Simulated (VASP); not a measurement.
```
Be
1.0
    1.13301    -1.96244     0.00000
    1.13301     1.96244     0.00000
    0.00000     0.00000     3.56159
Be
2
Direct
  0.33333   0.66667   0.25000
  0.66667   0.33333   0.75000
```

Computed with r2SCAN meta-GGA, VASP's PBE PAW potentials (set 64) (plane waves; VASP). Numerical set-up: 520 eV cut-off, 21×21×12 Γ-centred mesh, tetrahedra with Blöchl corrections, potentials Be.

Q: Tabulate the total density of states (states/eV per cell) against energy (eV; zero at the valence-band maximum or, without a gap, the Fermi level).

A: 
(E (eV), DOS (states/eV)): (-9.98, 0.23); (-9.86, 0.23); (-9.62, 0.25); (-9.50, 0.25); (-9.26, 0.26); (-9.14, 0.27); (-8.90, 0.28); (-8.78, 0.29); (-8.66, 0.29); (-8.42, 0.30); (-8.30, 0.31); (-8.06, 0.32); (-7.94, 0.32); (-7.82, 0.33); (-7.58, 0.34); (-7.46, 0.34); (-7.22, 0.35); (-7.10, 0.36); (-6.86, 0.37); (-6.74, 0.37); (-6.62, 0.38); (-6.38, 0.39); (-6.26, 0.40); (-6.02, 0.41); (-5.90, 0.43); (-5.78, 0.44); (-5.54, 0.48); (-5.42, 0.49); (-5.18, 0.49); (-5.06, 0.49); (-4.82, 0.49); (-4.70, 0.49); (-4.58, 0.49); (-4.34, 0.47); (-4.22, 0.47); (-3.98, 0.46); (-3.86, 0.45); (-3.74, 0.45); (-3.50, 0.46); (-3.38, 0.47); (-3.14, 0.55); (-3.02, 0.54); (-2.78, 0.49); (-2.66, 0.48); (-2.54, 0.46); (-2.30, 0.47); (-2.18, 0.43); (-1.94, 0.38); (-1.82, 0.37); (-1.70, 0.35); (-1.46, 0.34); (-1.34, 0.37); (-1.10, 0.23); (-0.98, 0.20); (-0.74, 0.18); (-0.62, 0.16); (-0.50, 0.15); (-0.26, 0.12); (-0.14, 0.11); (0.10, 0.14); (0.22, 0.10); (0.34, 0.09); (0.58, 0.10); (0.70, 0.11); (0.94, 0.14); (1.06, 0.17); (1.30, 0.30); (1.42, 0.41); (1.54, 0.57); (1.78, 0.95); (1.90, 0.98); (2.14, 0.80); (2.26, 0.70); (2.38, 0.63); (2.62, 0.55); (2.74, 0.52); (2.98, 0.49); (3.10, 0.48); (3.34, 0.47); (3.46, 0.46)
Within 2 eV below the Fermi level the largest weight inside VASP's projection spheres is Be p.

The compound is Be in the hcp structure. It was relaxed first.
